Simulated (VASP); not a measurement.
# O in VASP: notebook

The runs below take O through molecular dynamics, with PBE+D3(BJ).

All numbers are computed with VASP 6.6.1; they aren't measurements. Logs are shortened: lines on timing, memory, paths and dates and some standing lists are left out, and cuts for length are marked.

## (1) The cell of the first run

The cell holds a disordered packing, 24 atoms: a = 8.262 Å, b = 8.262 Å, c = 8.262 Å, α = 90.00°, β = 90.00°, γ = 90.00°.

## (2) Molecular dynamics, PBE+D3(BJ), collinear spin, ferromagnetic start

INCAR reads:

```
PREC = Accurate ; ENCUT = 520
EDIFF = 1E-5 ; ISMEAR = -1
SIGMA = 0.05 ; LREAL = Auto
LASPH = T ; NELM = 150
ALGO = Normal ; ISIF = 2
LWAVE = F ; LCHARG = F
ISPIN = 2 ; MAGMOM = 1 1 1 1 1 1 1 1 1 1 1 1 1 1 1 1 1 1 1 1 1 1 1 1
LORBIT = 11 ; GGA = PE
IVDW = 12 ; NBANDS = 94
IBRION = 0 ; NSW = 40
POTIM = 1.0 ; TEBEG = 300.0
TEEND = 300.0 ; ISYM = 0
NELMIN = 4 ; RANDOM_SEED = 926327 0 0
MDALGO = 3 ; LANGEVIN_GAMMA = 20
LUSENCCL = F
```

KPOINTS reads:

```
Automatic mesh
0
Gamma
  1 1 1
```

POSCAR reads:

```
O
1.0
    8.2621490000      0.0000000000      0.0000000000
    0.0000000000      8.2621490000      0.0000000000
    0.0000000000      0.0000000000      8.2621490000
O
24
Direct
   -0.0353117900      0.9841198700      0.1639309700
    0.0369005100      0.9098031300      0.0579288200
    0.8567980200      0.2672444800      0.6827428700
    0.8866302400      0.1338226900      0.7379196000
    0.5790767700      0.9658660700      0.5531887100
    0.6517301500      0.9874643400      0.4268358000
    0.1948114200      0.5912654500      0.6453004300
    0.2053100200      0.4693848500      0.5627638200
    0.8780364400      0.6781696400      0.4600832200
    0.7652898300      0.5859861700      0.4364513700
    0.3713458300      0.7227462600      0.3000440600
    0.4104077000      0.6658194200      0.1688522900
    0.5811478500      0.3164693800      0.2344635800
    0.6708400100      0.3539242900      0.1236666600
    0.3263829400      0.3219587600      0.9243219600
    0.2152788700      0.2250913600      0.9148418800
    0.0391882400      0.5197858600      0.1461950900
   -0.0031710900      0.5301235400      0.0053143700
    0.6240253400     -0.0211326700      0.0102999400
    0.4942707200     -0.0253256300     -0.0597286800
    0.1887692400      0.0694031300      0.4828307900
    0.2644813100      0.1248793600      0.3690777900
    0.6843949000      0.6324479500      0.8174752700
    0.5447697300      0.6028478900      0.7802441800
```

Potentials or basis: VASP PAW PBE potentials, release 64 (O).

The run is started by

```bash
cat potpaw_PBE.64/O/POTCAR > POTCAR
mpirun -np 1 vasp_gam > vasp.out
```

OUTCAR:

```text
PREC = Accurate
   ENCUT = 520
   EDIFF = 1E-5
   ISMEAR = -1
   LREAL = Auto
   LASPH = T
   NELM = 150
   ISIF = 2
   ISPIN = 2
   LORBIT = 11
   GGA = PE
   IVDW = 12
   IBRION = 0
   NSW = 40
   POTIM = 1.0
   TEBEG = 300.0
   ISYM = 0
   NELMIN = 4
 IVDW          = 12

 ion  position               nearest neighbor table
   1  0.965  0.984  0.164-   2 1.22
   2  0.037  0.910  0.058-   1 1.22
   3  0.857  0.267  0.683-   4 1.22
   4  0.887  0.134  0.738-   3 1.22
   5  0.579  0.966  0.553-   6 1.22
   6  0.652  0.987  0.427-   5 1.22
[... 16 lines left out ...]
  23  0.684  0.632  0.817-  24 1.22
  24  0.545  0.603  0.780-  23 1.22

IMPORTANT INFORMATION: All symmetrisations will be switched off!
NOSYMM: (Re-)initialisation of all symmetry stuff for point group C_1.

----------------------------------------------------------------------------------------

                                     Primitive cell

  volume of cell :     564.0000

  direct lattice vectors                    reciprocal lattice vectors
     8.262149000  0.000000000  0.000000000     0.121033886  0.000000000  0.000000000
     0.000000000  8.262149000  0.000000000     0.000000000  0.121033886  0.000000000
     0.000000000  0.000000000  8.262149000     0.000000000  0.000000000  0.121033886

  length of vectors
     8.262149000  8.262149000  8.262149000     0.121033886  0.121033886  0.121033886

  position of ions in fractional coordinates (direct lattice)
     0.964688210  0.984119870  0.163930970
     0.036900510  0.909803130  0.057928820
     0.856798020  0.267244480  0.682742870
     0.886630240  0.133822690  0.737919600
     0.579076770  0.965866070  0.553188710
     0.651730150  0.987464340  0.426835800
[... 16 lines left out ...]
     0.684394900  0.632447950  0.817475270
     0.544769730  0.602847890  0.780244180

  ion indices of the primitive-cell ions
   primitive index   ion index
                 1           1
                 2           2
                 3           3
                 4           4
                 5           5
                 6           6
[... 16 lines left out ...]
                23          23
                24          24

----------------------------------------------------------------------------------------

 KPOINTS: Automatic mesh

Automatic generation of k-mesh.
 Grid dimensions read from file:
 generate k-points for:    1    1    1

 Generating k-lattice:

  Cartesian coordinates                     Fractional coordinates (reciprocal lattice)
     0.121033886  0.000000000  0.000000000     1.000000000  0.000000000  0.000000000
     0.000000000  0.121033886  0.000000000     0.000000000  1.000000000  0.000000000
     0.000000000  0.000000000  0.121033886     0.000000000  0.000000000  1.000000000

  Length of vectors
     0.121033886  0.121033886  0.121033886

  Shift w.r.t. Gamma in fractional coordinates (k-lattice)
     0.000000000  0.000000000  0.000000000

 Subroutine IBZKPT returns following result:
 ===========================================

 Found      1 irreducible k-points:

 Following reciprocal coordinates:
            Coordinates               Weight
  0.000000  0.000000  0.000000      1.000000
   k-points           NKPTS =      1   k-points in BZ     NKDIM =      1   number of bands    NBANDS=     94
   number of dos      NEDOS =    301   number of ions     NIONS =     24
   total plane-waves  NPLWV = 262144
   dimension x,y,z NGX =    64 NGY =   64 NGZ =   64
   dimension x,y,z NGXF=   128 NGYF=  128 NGZF=  128
   ions per type =              24
   NGX,Y,Z   is equivalent  to a cutoff of  12.88, 12.88, 12.88 a.u.
   NGXF,Y,Z  is equivalent  to a cutoff of  25.76, 25.76, 25.76 a.u.
 SYSTEM =  unknown system
   PREC   = accura    normal or accurate (medium, high low for compatibility)
   ISTART =      0    job   : 0-new  1-cont  2-samecut
   ICHARG =      2    charge: 1-file 2-atom 10-const
   ISPIN  =      2    spin polarized calculation?
   LNONCOLLINEAR =      F non collinear calculations
   LSORBIT =      F    spin-orbit coupling
   LASPH  =      T    aspherical Exc in radial PAW
   ENCUT  =  520.0 eV  38.22 Ry    6.18 a.u.  15.36 15.36 15.36*2*pi/ulx,y,z
   NELM   =    150;   NELMIN=  4; NELMDL= -5     # of ELM steps
   EDIFF  = 0.1E-04   stopping-criterion for ELM
   LREAL  =      T    real-space projection
   EDIFFG = 0.1E-03   stopping-criterion for IOM
   NSW    =     40    number of steps for IOM
   IBRION =      0    ionic relax: 0-MD 1-quasi-New 2-CG
   NFREE  =      0    steps in history (QN), initial steepest desc. (CG)
   ISIF   =      2    stress and relaxation
   ISYM   =      0    0-nonsym 1-usesym 2-fastsym
   POTIM  = 1.0000    time-step for ionic-motion
   TEBEG  =  300.0;   TEEND  = 300.0 temperature during run
   PSTRESS=    0.0 pullay stress
   NELECT =     144.0000    total number of electrons
   NUPDOWN=      -1.0000    fix difference up-down
   EMIN   =  10.00;   EMAX   =-10.00  energy-range for DOS
[... 36 lines left out ...]

------------------------ aborting loop because EDIFF is reached ----------------------------------------

 Edisp (eV)   -0.75295

 E8    (eV) :    -0.1734

  FORCE on cell =-STRESS in cart. coord.  units (eV):
  Direction    XX          YY          ZZ          XY          YZ          ZX
  --------------------------------------------------------------------------------------
  -------------------------------------------------------------------------------------
  Total       4.65815     3.01987     4.85550     1.38759     0.02166    -0.58343
  in kB      13.23260     8.57867    13.79321     3.94177     0.06154    -1.65737
  external pressure =       11.87 kB  Pullay stress =        0.00 kB
[... 189 lines left out ...]
  ENERGY OF THE ELECTRON-ION-THERMOSTAT SYSTEM (eV)
  ---------------------------------------------------
% ion-electron   TOTEN  =      -119.449460  see above
  kinetic energy EKIN   =         0.902714
  kin. lattice  EKIN_LAT=         0.000000  (temperature  290.99 K)
  nose potential ES     =         0.000000
  nose kinetic   EPS    =         0.000000
  ---------------------------------------------------
  total energy   ETOTAL =      -118.546746 eV

[... ionic steps 4 to 37 ...]

--------------------------------------- Ionic step       38  -------------------------------------------

 number of electron     144.0000004 magnetization      23.9999997

------------------------ aborting loop because EDIFF is reached ----------------------------------------

 Edisp (eV)   -0.75634

 E8    (eV) :    -0.1745
[... 125 lines left out ...]
  ENERGY OF THE ELECTRON-ION-THERMOSTAT SYSTEM (eV)
  ---------------------------------------------------
% ion-electron   TOTEN  =      -119.336490  see above
  kinetic energy EKIN   =         0.736726
  kin. lattice  EKIN_LAT=         0.000000  (temperature  237.48 K)
  nose potential ES     =         0.000000
  nose kinetic   EPS    =         0.000000
  ---------------------------------------------------
  total energy   ETOTAL =      -118.599764 eV

--------------------------------------- Ionic step       40  -------------------------------------------

 number of electron     143.9999997 magnetization      23.9999996

 Free energy of the ion-electron system (eV)
  ---------------------------------------------------
  ext. energy  EPLUGINS =         0.00000000
  ---------------------------------------------------
  free energy    TOTEN  =      -118.60587535 eV

  energy without entropy =     -118.60587514  energy(sigma->0) =     -118.60587524

 E-fermi :  -2.8248     XC(G=0):  -6.1417

 val. band max:       -3.6653191108   @ k =   0.0000   0.0000   0.0000
 cond. band min:      -1.9820304854   @ k =   0.0000   0.0000   0.0000
 fundamental gap:      1.6832886253
 Fermi energy:        -2.8248108396

 spin component 1

 k-point     1 :       0.0000    0.0000    0.0000
  band No.  band energies     occupation
      1     -29.8692      1.00000
      2     -29.8563      1.00000
      3     -29.7181      1.00000
      4     -29.6062      1.00000
      5     -29.5897      1.00000
      6     -29.5613      1.00000
[... 76 lines left out ...]
     83      -3.7032      1.00000
     84      -3.6653      1.00000
 Fermi energy:        -2.8248108396

 spin component 2

 k-point     1 :       0.0000    0.0000    0.0000
  band No.  band energies     occupation
      1     -28.6684      1.00000
      2     -28.6540      1.00000
      3     -28.5123      1.00000
      4     -28.3948      1.00000
      5     -28.3797      1.00000
      6     -28.3487      1.00000
[... 76 lines left out ...]
     83      -1.3522      0.00000
     84      -1.3035      0.00000
 [bands above 84 left out]

------------------------ aborting loop because EDIFF is reached ----------------------------------------

 Edisp (eV)   -0.75613

 E8    (eV) :    -0.1744

  FORCE on cell =-STRESS in cart. coord.  units (eV):
  Direction    XX          YY          ZZ          XY          YZ          ZX
  --------------------------------------------------------------------------------------
  -------------------------------------------------------------------------------------
  Total       0.51918    -0.58501    -1.53209    -1.49219     0.94036     2.65218
  in kB       1.47487    -1.66187    -4.35228    -4.23891     2.67132     7.53416
  external pressure =       -1.51 kB  Pullay stress =        0.00 kB
[... 45 lines left out ...]
  ENERGY OF THE ELECTRON-ION-THERMOSTAT SYSTEM (eV)
  ---------------------------------------------------
% ion-electron   TOTEN  =      -119.362008  see above
  kinetic energy EKIN   =         0.706784
  kin. lattice  EKIN_LAT=         0.000000  (temperature  227.83 K)
  nose potential ES     =         0.000000
  nose kinetic   EPS    =         0.000000
  ---------------------------------------------------
  total energy   ETOTAL =      -118.655224 eV

 total charge

# of ion       s       p       d       tot
------------------------------------------
    1        1.612   3.292   0.000   4.903
    2        1.612   3.288   0.000   4.900
    3        1.611   3.278   0.000   4.889
    4        1.612   3.277   0.000   4.889
    5        1.611   3.264   0.000   4.874
    6        1.612   3.259   0.000   4.871
[... 16 lines left out ...]
   23        1.612   3.295   0.000   4.907
   24        1.612   3.292   0.000   4.904
--------------------------------------------------
tot         38.681  78.738   0.000 117.419

 magnetization (x)

# of ion       s       p       d       tot
------------------------------------------
    1        0.010   0.800   0.000   0.810
    2        0.010   0.800   0.000   0.810
    3        0.010   0.799   0.000   0.809
    4        0.010   0.803   0.000   0.814
    5        0.010   0.801   0.000   0.811
    6        0.011   0.805   0.000   0.816
[... 16 lines left out ...]
   23        0.010   0.800   0.000   0.810
   24        0.010   0.799   0.000   0.810
--------------------------------------------------
tot          0.250  19.215   0.000  19.464
```

It took 13 min on 1 × NVIDIA H100 80GB with 1 thread of AMD EPYC 7R13 (Zen 3), shared host; peak memory 1.6 GiB.

Results:

| Item | Value |
| --- | --- |
| Valence electrons inside the program's atomic spheres | O 4.90, 4.89, 4.87, 4.88, 4.92, 4.91, 4.85 (each value once) |
| Dispersion energy per atom | -0.032 eV |

Step by step:
| step | potential energy change (eV) | largest force (eV/Å) | pressure (GPa) | volume (Å³) | temperature (K) |
| --- | --- | --- | --- | --- | --- |
| 1 | 0.0000 | 1.1894 | 1.19 | 564.00 | 290 |
| 2 | -0.0134 | 1.4469 | 0.94 | 564.00 | 288 |
| 3 | -0.0094 | 1.7827 | 0.58 | 564.00 | 291 |
| 4 | 0.0089 | 1.9186 | 0.23 | 564.00 | 272 |
| 5 | 0.0351 | 1.9506 | -0.13 | 564.00 | 255 |
| 6 | 0.0562 | 2.2260 | -0.54 | 564.00 | 258 |
| 7 | 0.0740 | 2.3531 | -0.95 | 564.00 | 244 |
| 8 | 0.0799 | 2.4230 | -1.30 | 564.00 | 227 |
| 9 | 0.0751 | 2.4070 | -1.55 | 564.00 | 218 |
| 10 | 0.0670 | 2.3713 | -1.66 | 564.00 | 216 |
| 11 | 0.0540 | 2.1930 | -1.69 | 564.00 | 224 |
| 12 | 0.0373 | 1.9899 | -1.57 | 564.00 | 224 |
| 13 | 0.0315 | 2.1383 | -1.40 | 564.00 | 206 |
| 14 | 0.0324 | 2.1359 | -1.17 | 564.00 | 195 |
| 15 | 0.0363 | 2.0504 | -0.86 | 564.00 | 200 |
| 16 | 0.0365 | 1.8733 | -0.48 | 564.00 | 205 |
| 17 | 0.0443 | 2.2345 | -0.07 | 564.00 | 205 |
| 18 | 0.0507 | 2.3347 | 0.33 | 564.00 | 209 |
| 19 | 0.0548 | 2.2742 | 0.67 | 564.00 | 206 |
| 20 | 0.0548 | 2.5479 | 0.93 | 564.00 | 199 |
| 21 | 0.0614 | 2.6160 | 1.15 | 564.00 | 189 |
| 22 | 0.0565 | 2.3109 | 1.28 | 564.00 | 186 |
| 23 | 0.0504 | 1.9532 | 1.28 | 564.00 | 195 |
| 24 | 0.0478 | 1.8779 | 1.19 | 564.00 | 216 |
| 25 | 0.0525 | 2.1865 | 0.98 | 564.00 | 232 |
| 26 | 0.0554 | 2.3161 | 0.65 | 564.00 | 233 |
| 27 | 0.0615 | 2.5147 | 0.34 | 564.00 | 227 |
| 28 | 0.0605 | 2.4820 | -0.02 | 564.00 | 227 |
| 29 | 0.0486 | 2.0934 | -0.36 | 564.00 | 236 |
| 30 | 0.0321 | 1.7726 | -0.66 | 564.00 | 252 |
| 31 | 0.0288 | 1.8046 | -0.93 | 564.00 | 264 |
| 32 | 0.0435 | 1.8365 | -1.18 | 564.00 | 269 |
| 33 | 0.0736 | 1.8397 | -1.37 | 564.00 | 265 |
| 34 | 0.1078 | 2.3054 | -1.44 | 564.00 | 256 |
| 35 | 0.1388 | 2.6864 | -1.39 | 564.00 | 247 |
| 36 | 0.1530 | 2.8947 | -1.26 | 564.00 | 242 |
| 37 | 0.1430 | 2.8260 | -1.02 | 564.00 | 246 |
| 38 | 0.1269 | 2.5574 | -0.77 | 564.00 | 246 |
| 39 | 0.1036 | 2.2423 | -0.48 | 564.00 | 237 |
| 40 | 0.0781 | 2.1746 | -0.15 | 564.00 | 228 |

Caveat: the k points lie up to 0.76 Å⁻¹ apart; the standard files for N, O and F lose accuracy on very short bonds.

## (3) Molecular dynamics, PBE+D3(BJ), collinear spin, ferromagnetic start

INCAR reads:

```
PREC     = Accurate       # precision mode
ENCUT    = 520            # plane-wave cutoff, eV
EDIFF    = 1E-5           # SCF threshold, eV
ISMEAR   = -1             # smearing method
SIGMA    = 0.05           # smearing width, eV
LREAL    = Auto         
LASPH    = T              # aspherical terms in the spheres
NELM     = 150            # most SCF steps
ALGO     = Normal         # electronic algorithm
ISIF     = 2              # what is computed and relaxed
LWAVE    = F              # write WAVECAR
LCHARG   = F              # write CHGCAR
ISPIN    = 2              # spin polarisation
MAGMOM   = 1 1 1 1 1 1 1 1 1 1 1 1 1 1 1 1 1 1 1 1 1 1 1 1 # initial moments
LORBIT   = 11             # projections on sites
GGA      = PE             # functional
IVDW     = 12             # dispersion correction
IBRION   = 0              # ionic algorithm
NSW      = 40             # ionic steps
POTIM    = 1.0            # step
TEBEG    = 300.0        
TEEND    = 300.0        
ISYM     = 0            
NELMIN   = 4            
RANDOM_SEED= 414576 0 0   
MDALGO   = 3            
LANGEVIN_GAMMA= 50           
LUSENCCL = F
```

KPOINTS reads:

```
regular mesh
0
Gamma
  1 1 1
```

POSCAR reads:

```
O
1.0
    8.2621490000      0.0000000000      0.0000000000
    0.0000000000      8.2621490000      0.0000000000
    0.0000000000      0.0000000000      8.2621490000
O
24
Direct
   -0.1048588700      0.9145138500      0.2257901300
    0.0071941200      0.8516805500      0.1550545600
    0.7051082900      0.2648498000      0.5632777800
    0.8087200900      0.2275778600      0.6623027800
    0.5450954100      0.8760160700      0.5405524700
    0.5727874200      0.9791562700      0.4371502500
    0.1991770300      0.5502682900      0.7050711900
    0.1389948600      0.5429258200      0.5676243100
    0.8734915200      0.7339666400      0.5565967700
    0.8269758200      0.6462175400      0.4464994000
    0.3118498700      0.6353451000      0.2927171700
    0.4431770200      0.6860387300      0.2544077100
    0.6267238500      0.3661417100      0.2297138700
    0.6923194600      0.3924957800      0.0991426000
    0.4008440600      0.3257703200      0.9400165100
    0.3070123100      0.2242096600      0.8917874800
    0.0853139600      0.4062425000      0.1054777700
    0.0474323300      0.4814539600     -0.0216470900
    0.6483170700     -0.0205884800      0.0208791700
    0.5477560600     -0.0940603900     -0.0658298100
    0.2358445400      0.1873050700      0.4686923700
    0.1937416400      0.0857128300      0.3739477100
    0.6926623600      0.5873485500      0.7991706100
    0.5662145100      0.6495095200      0.7491164800
```

Potentials or basis: VASP PAW PBE potentials, release 64 (O).

The run is started by

```bash
cat potpaw_PBE.64/O/POTCAR > POTCAR
mpirun -np 1 vasp_gam > vasp.out
```

Wall time 24 min (1 × NVIDIA H100 80GB with 1 thread of AMD EPYC 7R13 (Zen 3), shared host); peak memory 1.6 GiB.

Results (log left out):

```yaml
Valence_electrons_inside_the_program's_atomic_spheres: O 4.92, 4.90, 4.91, 4.87, 4.88, 4.89, 4.86 (each value once)
Dispersion_energy_per_atom: -0.032 eV
```

The path:
```tsv
step	potential energy change (eV)	largest force (eV/Å)	pressure (GPa)	volume (Å³)	temperature (K)
1	0.0000	2.7612	1.14	564.00	281
2	-0.0056	2.3028	1.20	564.00	285
3	-0.0186	2.2846	1.20	564.00	292
4	-0.0244	2.5151	1.13	564.00	275
5	-0.0224	2.7721	1.02	564.00	274
6	-0.0276	2.6306	0.85	564.00	274
7	-0.0301	2.4437	0.62	564.00	282
8	-0.0317	2.6002	0.36	564.00	310
9	-0.0344	2.7430	0.13	564.00	322
10	-0.0148	2.8003	-0.09	564.00	323
11	0.0150	2.7949	-0.26	564.00	326
12	0.0375	2.5080	-0.38	564.00	317
13	0.0547	2.3805	-0.41	564.00	307
14	0.0432	2.5271	-0.34	564.00	307
15	0.0113	2.4668	-0.17	564.00	286
16	-0.0367	2.4781	0.01	564.00	290
17	-0.0645	2.4728	0.12	564.00	318
18	-0.0838	2.2788	0.38	564.00	322
19	-0.0752	2.4160	0.64	564.00	346
20	-0.0597	2.5193	0.80	564.00	350
21	-0.0326	3.0243	0.91	564.00	323
22	-0.0062	3.6345	0.92	564.00	303
23	0.0036	3.8042	0.86	564.00	308
24	-0.0141	3.2329	0.72	564.00	314
25	-0.0413	2.9213	0.53	564.00	311
26	-0.0755	2.5531	0.34	564.00	316
27	-0.1027	2.0091	0.12	564.00	324
28	-0.1137	1.7408	-0.09	564.00	307
29	-0.1120	2.0427	-0.26	564.00	275
30	-0.0917	2.3443	-0.43	564.00	257
31	-0.0682	2.3681	-0.51	564.00	240
32	-0.0299	2.4322	-0.66	564.00	237
33	-0.0002	2.6193	-0.65	564.00	232
34	0.0091	2.5958	-0.61	564.00	247
35	0.0077	2.4903	-0.56	564.00	255
36	-0.0225	2.3397	-0.38	564.00	256
37	-0.0661	2.3201	-0.24	564.00	278
38	-0.1217	2.0605	-0.04	564.00	292
39	-0.1573	1.6929	0.16	564.00	284
40	-0.1689	1.5390	0.33	564.00	303
```

Caveat: the k points lie up to 0.76 Å⁻¹ apart; the standard files for N, O and F lose accuracy on very short bonds.
